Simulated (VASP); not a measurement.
A VASP calculation is set up with these files.

INCAR:
```
SYSTEM = MnAs
PREC = Accurate; ENCUT = 520; LREAL = F
LASPH = T
EDIFF = 1E-7; NELM = 100; ALGO = Normal
LMAXMIX = 4
ISMEAR = 1; SIGMA = 0.1
GGA = ML; LUSE_VDW = T; AGGAC = 0.0
ZAB_VDW = -1.8867
IBRION = 2; NSW = 30; ISIF = 4
EDIFFG = -0.01
LWAVE = F; LCHARG = F
```

File KPOINTS:
```
Regular mesh
0
Gamma
 9 9 7
0 0 0
```

POSCAR:
```
MnAs
1
    1.9403425711    -3.3607713563     0.0000000000
    1.9403425711     3.3607713563     0.0000000000
    0.0000000000     0.0000000000     4.8260395711
Mn As
2 2
Direct
  0.0000000000   1.0000000000   0.5000000000
  0.0000000000   1.0000000000   0.0000000000
  0.3333330000   0.6666670000   0.2500000000
  0.6666670000   0.3333330000   0.7500000000
```

POTCAR, in this order: Mn_pv As (PBE.64 set). Program: vasp_std.

Write an equivalent input for Quantum ESPRESSO's pw.x.

One equivalent input (not run):
```
&CONTROL
  calculation = 'vc-relax'
  pseudo_dir = './pseudo'
  outdir = './out'
  tprnfor = .true.
  tstress = .true.
  nstep = 30
  forc_conv_thr = 0.00039
/
&SYSTEM
  ibrav = 0
  nat = 4
  ntyp = 2
  ecutwfc = 96
  occupations = 'smearing'
  smearing = 'methfessel-paxton'
  degauss = 0.00735
  input_dft = 'vdw-df2'
/
&ELECTRONS
  conv_thr = 7.3e-09
  electron_maxstep = 100
/
&IONS
/
&CELL
  cell_dofree = 'shape'
/
ATOMIC_SPECIES
  Mn 54.938 Mn.upf
  As 74.922 As.upf
CELL_PARAMETERS angstrom
     1.9403426   -3.3607714    0.0000000
     1.9403426    3.3607714    0.0000000
     0.0000000    0.0000000    4.8260396
ATOMIC_POSITIONS crystal
  Mn   0.0000000  1.0000000  0.5000000
  Mn   0.0000000  1.0000000  0.0000000
  As   0.3333330  0.6666670  0.2500000
  As   0.6666670  0.3333330  0.7500000
K_POINTS automatic
  9 9 7 0 0 0
```
What does not carry over: the potentials are each code's own (VASP's PAW set, PseudoDojo norm-conserving files in pw.x), so ENCUT and ecutwfc are chosen apart and not converted; conv_thr bounds pw.x's estimated SCF error, while EDIFF bounds the energy change between steps; forc_conv_thr acts on force components and is met together with etot_conv_thr.

The compound is MnAs in the NiAs type structure. It was relaxed first, which changed the volume by -8 %.
